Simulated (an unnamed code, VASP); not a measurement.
**Os (Os(10-10)) in two plane-wave programs**

Wanted: the spread between two codes on one cell, functional and k mesh.

Main program and level: unnamed code; plane waves, with VASP 6.6.1 beside it; single point at PBEsol.

### Step 1. The starting structure

The cell holds 12 atoms: 12 Os. Its edges and angles: a = 2.729 Å, b = 4.311 Å, c = 27.605 Å, α = 90.0°, β = 90.0°, γ = 90.0°. It derives from Os. As first built, before any earlier steps moved the atoms: 12 layers of hcp Os, cut at this functional's lattice. Vacuum lies along c.

### Step 2. VASP: single point, PBEsol

With cell and atoms fixed, the geometry can't cause a difference; cores, projectors, grids and the points listed under the comparison can.

Lines of VASP's logs that name or quote its potential files are left out.

The input, INCAR:

```
SYSTEM = Os
PREC = Normal
ENCUT = 320
EDIFF = 1E-06
NELM = 120
ISMEAR = 1
SIGMA = 0.15
LREAL = .FALSE.
ALGO = Fast
GGA = PS
NBANDS = 60
LASPH = .TRUE.
LORBIT = 11
LWAVE = .FALSE.
LCHARG = .TRUE.
KPAR = 4
IDIPOL = 3
LDIPOL = .TRUE.
DIPOL = 0.5 0.5 0.5
LVHAR = .TRUE.
LVACPOTAV = .TRUE.
NEDOS = 1500
```

The input, POSCAR:

```
Os
1.0
    2.7290302526      0.0000000000      0.0000000000
    0.0000000000      4.3111701926      0.0000000000
    0.0000000000      0.0000000000     27.6048508077
Os
12
Direct
    0.0000000000      0.0000000000      0.2760771123
    0.5000000000      0.0000000000      0.3569551777
    0.5000000000      0.5000000000      0.2998445347
    0.0000000000      0.0000000000      0.4432040641
    0.0000000000      0.5000000000      0.3854280561
    0.5000000000      0.0000000000      0.5282855215
    0.5000000000      0.5000000000      0.4717144785
    0.0000000000      0.0000000000      0.6145719439
    0.0000000000      0.5000000000      0.5567959359
    0.5000000000      0.0000000000      0.7001554653
    0.5000000000      0.5000000000      0.6430448223
    0.0000000000      0.5000000000      0.7239228877
```

The input, KPOINTS:

```
Automatic mesh
0
Gamma
11 7 1
0 0 0
```

Potentials, in the order of the species: Os (PBE family, release 64).

Command:

```bash
$ mpirun -np 4 vasp_std
```

Numbers of over 12 decimals in the logs are rounded to 6 here.

Log:

```text
[banner, memory and clock lines left out]
running    4 mpi-ranks, on    1 nodes
 distrk:  each k-point on    1 cores,    4 groups
 distr:  one band on    1 cores,    1 groups

 POSCAR found type information on POSCAR Os
 POSCAR found :  1 types and      12 ions
|                                                                             |
|               ----> ADVICE to this user running VASP <----                  |
|                                                                             |
|     You enforced a specific xc type in the INCAR file but a different       |
|     [... a line on the potential file left out ...]
|     I HOPE YOU KNOW WHAT YOU ARE DOING!                                     |
|                                                                             |

 LDA part: xc-table for (Slater+PW92), standard interpolation
 POSCAR, INCAR and KPOINTS ok, starting setup
 FFT: planning ... GRIDC
 FFT: planning ... GRID_SOFT
 FFT: planning ... GRID
 WAVECAR not read
 entering main loop
       N       E                     dE             d eps       ncg     rms          rms(c)
DAV:   1     0.519424677335E+03    0.51942E+03   -0.32889E+04  2888   0.965E+02
DAV:   2    -0.884314212965E+02   -0.60786E+03   -0.56331E+03  3368   0.378E+02
DAV:   3    -0.146523876332E+03   -0.58092E+02   -0.55052E+02  3760   0.945E+01
DAV:   4    -0.150254075919E+03   -0.37302E+01   -0.36087E+01  4184   0.219E+01
DAV:   5    -0.150409779411E+03   -0.15570E+00   -0.15335E+00  4324   0.378E+00    0.605E+01
RMM:   6    -0.144412770969E+03    0.59970E+01   -0.97591E+00  3085   0.127E+01    0.248E+01
RMM:   7    -0.218465118178E+03   -0.74052E+02   -0.15162E+02  5114   0.297E+01    0.533E+01
RMM:   8    -0.142839655189E+03    0.75625E+02   -0.40506E+01  4306   0.188E+01    0.922E+00
RMM:   9    -0.141314802914E+03    0.15249E+01   -0.11442E+01  4072   0.771E+00    0.371E+00
RMM:  10    -0.141173015229E+03    0.14179E+00   -0.15228E+00  3620   0.398E+00    0.231E+00
RMM:  11    -0.141219766685E+03   -0.46751E-01   -0.52997E-01  4428   0.187E+00    0.185E+00
RMM:  12    -0.141225965918E+03   -0.61992E-02   -0.60242E-02  3944   0.703E-01    0.169E+00
RMM:  13    -0.141223265530E+03    0.27004E-02   -0.32374E-02  3593   0.619E-01    0.129E+00
RMM:  14    -0.141209227754E+03    0.14038E-01   -0.27428E-02  3657   0.533E-01    0.681E-01
[...]
RMM:  25    -0.141198367882E+03   -0.14012E-04   -0.52006E-06  2566   0.544E-03    0.805E-03
RMM:  26    -0.141198375759E+03   -0.78773E-05   -0.13698E-06  2014   0.394E-03    0.598E-03
RMM:  27    -0.141198382317E+03   -0.65582E-05   -0.77067E-07  1948   0.276E-03    0.311E-03
RMM:  28    -0.141198391698E+03   -0.93810E-05   -0.11800E-06  1997   0.293E-03    0.315E-03
RMM:  29    -0.141198394954E+03   -0.32554E-05   -0.25536E-07  1780   0.251E-03    0.197E-03
RMM:  30    -0.141198397259E+03   -0.23051E-05   -0.91511E-08  1138   0.117E-03    0.162E-03
RMM:  31    -0.141198400121E+03   -0.28621E-05   -0.18475E-07  1683   0.181E-03    0.937E-04
RMM:  32    -0.141198400941E+03   -0.82066E-06   -0.58046E-08  1026   0.106E-03
|                                                                             |
|           W    W    AA    RRRRR   N    N  II  N    N   GGGG   !!!           |
|           W    W   A  A   R    R  NN   N  II  NN   N  G    G  !!!           |
|           W    W  A    A  R    R  N N  N  II  N N  N  G       !!!           |
|           W WW W  AAAAAA  RRRRR   N  N N  II  N  N N  G  GGG   !            |
|           WW  WW  A    A  R   R   N   NN  II  N   NN  G    G                |
|           W    W  A    A  R    R  N    N  II  N    N   GGGG   !!!           |
|                                                                             |
|     Did not find any points to average over, which means that no vacuum     |
|     field-free region was found. Please increase the size of  your cell     |
|     in the dimension of the dipole correction to obtain accurate            |
|     workfunction values.                                                    |
|                                                                             |

   1 F= -.14119840E+03 E0= -.14119384E+03  d E =-.136849E-01
```

Parts of OUTCAR (step 2):

```text
ion  position               nearest neighbor table
   1  0.000  0.000  0.276-   2 2.62   2 2.62   3 2.63   3 2.63   3 2.63   3 2.63
   2  0.500  0.000  0.357-   1 2.62   1 2.62   5 2.67   5 2.67   5 2.67   5 2.67   3 2.67   3 2.67
                             4 2.74   4 2.74
   3  0.500  0.500  0.300-   1 2.63   1 2.63   1 2.63   1 2.63   2 2.67   2 2.67   5 2.73   5 2.73

  LATTYP: Found a simple orthorhombic cell.
 ALAT       =     2.7290302526
 B/A-ratio  =     1.5797443757
 C/A-ratio  =    10.1152600934

 Subroutine GETGRP returns: Found  8 space group operations
 (whereof  4 operations were pure point group operations)

The static configuration has the point symmetry C_2v.
 The point group associated with its full space group is D_2h.

 Found     24 irreducible k-points:

   k-points           NKPTS =     24   k-points in BZ     NKDIM =     24   number of bands    NBANDS=     60

   dimension x,y,z NGX =    12 NGY =   20 NGZ =  126
   dimension x,y,z NGXF=    24 NGYF=   40 NGZF=  252

   ENCUT  =  320.0 eV  23.52 Ry    4.85 a.u.   3.98  6.29 40.26*2*pi/ulx,y,z

   NELECT =      96.0000    total number of electrons

 k-points in reciprocal lattice and weights: Automatic mesh
   0.00000000  0.00000000  0.00000000       0.013
   0.09090909  0.00000000  0.00000000       0.026
   0.18181818  0.00000000  0.00000000       0.026
   0.27272727  0.00000000  0.00000000       0.026
   0.36363636  0.00000000  0.00000000       0.026
   0.45454545  0.00000000  0.00000000       0.026
   0.00000000  0.14285714  0.00000000       0.026
   0.09090909  0.14285714  0.00000000       0.052
   0.18181818  0.14285714  0.00000000       0.052
[...]
0.36363636  0.42857143  0.00000000       0.052
   0.45454545  0.42857143  0.00000000       0.052

 dipolmoment           0.000000      0.000000     -0.000000 electrons x Angstroem

 average (electrostatic) potential at core
       1 -49.8122       2 -50.2632       3 -50.0563       4 -50.1238       5 -50.1699
       6 -50.1576       7 -50.1576       8 -50.1699       9 -50.1238      10 -50.0563
      11 -50.2632      12 -49.8122

 E-fermi :   2.3418

 k-point     1 :       0.0000    0.0000    0.0000
  band No.  band energies     occupation
    ...
     48       1.3035      2.00000
     49       1.3177      2.00000
     50       1.5037      2.00000
     51       1.5124      2.00000
     52       2.3366      1.05877
     53       2.3963      0.42791
     54       2.4246      0.20580
     55       2.7946     -0.00017
     56       3.3717     -0.00000
     57       3.5687     -0.00000
    ...

 k-point     2 :       0.0909    0.0000    0.0000
  band No.  band energies     occupation
    ...
     50       1.2984      2.00000
     51       2.1293      2.06229
     52       2.1753      2.06618
     53       2.3496      0.91222
     54       2.3577      0.82172
     55       2.6518     -0.01281
     56       3.2990     -0.00000
     57       3.4128     -0.00000
     58       3.5044     -0.00000
     59       4.2067     -0.00000
    ...

 k-point     3 :       0.1818    0.0000    0.0000
  band No.  band energies     occupation
    ...
     49       1.6126      2.00000
     50       1.7798      2.00000
     51       2.3250      1.18872
     52       2.3307      1.12535
     53       2.3739      0.64690
     54       2.4219      0.22403
     55       2.9466     -0.00000
     56       3.2951     -0.00000
     57       3.3365     -0.00000
     58       4.0661     -0.00000
    ...

  Total       -8.5684272     -5.7443800     -1.1745721      0.0000000      0.0000000      0.0000000
  in kB      -42.2690779    -28.3377147     -5.7943047      0.0000000      0.0000000      0.0000000
  external PRESSURE =     -25.4670324 kB  Pullay stress =       0.0000000 kB

  energy-cutoff  :      320.00
  volume of cell :      324.78
      direct lattice vectors                 reciprocal lattice vectors
     2.729030253  0.000000000  0.000000000     0.366430529  0.000000000  0.000000000
     0.000000000  4.311170193  0.000000000     0.000000000  0.231955584  0.000000000
     0.000000000  0.000000000 27.604850808     0.000000000  0.000000000  0.036225517

 POSITION                                       TOTAL-FORCE (eV/Angst)
 -----------------------------------------------------------------------------------
      0.00000      0.00000      7.62107         0.000000      0.000000     -0.000895
      1.36452      0.00000      9.85369         0.000000      0.000000     -0.006556
      1.36452      2.15559      8.27716         0.000000      0.000000      0.005683
      0.00000      0.00000     12.23458         0.000000      0.000000     -0.001879
      0.00000      2.15559     10.63968         0.000000      0.000000      0.003807
      1.36452      0.00000     14.58324         0.000000      0.000000      0.000840
      1.36452      2.15559     13.02161         0.000000      0.000000     -0.000840
      0.00000      0.00000     16.96517         0.000000      0.000000     -0.003807
      0.00000      2.15559     15.37027         0.000000      0.000000      0.001879
      1.36452      0.00000     19.32769         0.000000      0.000000     -0.005683
      1.36452      2.15559     17.75116         0.000000      0.000000      0.006556
      0.00000      2.15559     19.98378         0.000000      0.000000      0.000895
 -----------------------------------------------------------------------------------
    total drift:                                0.000000     -0.000000     -0.000000

  FREE ENERGIE OF THE ION-ELECTRON SYSTEM (eV)
  ---------------------------------------------------
  free  energy   TOTEN  =      -141.1984009415 eV

  energy  without entropy=     -141.1847160674  energy(sigma->0) =     -141.19383932

 vacuum level on the upper side and lower side of the slab         7.574         7.574

 total charge
# of ion       s       p       d       tot
------------------------------------------
    1        0.674   0.597   6.011   7.282
    2        0.676   0.798   6.095   7.568
    3        0.679   0.702   6.012   7.394
    4        0.664   0.791   6.080   7.534
    5        0.654   0.780   6.081   7.514
    6        0.666   0.795   6.078   7.539
    7        0.666   0.795   6.078   7.539
    8        0.654   0.780   6.081   7.514
    9        0.664   0.791   6.080   7.534
   10        0.679   0.702   6.012   7.394
   11        0.676   0.798   6.095   7.568
   12        0.674   0.597   6.011   7.282
--------------------------------------------------
tot          8.028   8.926  72.712  89.665

[... 3 further parts left out ...]
```

(Part 1 of 2 ends here.)

[Lines on the potential files, build, host, timing and source positions are cut from VASP's logs without a mark.]

[Logs are printed without paths, hosts, clocks, repeated set-up lines and the standing remarks that a program may print on its own settings, such as how far it seeks lower states.]

[Hosts, paths, dates, database ids (printed as entryN), source tags and the programs' standing remarks are cut or masked in the printed files.]
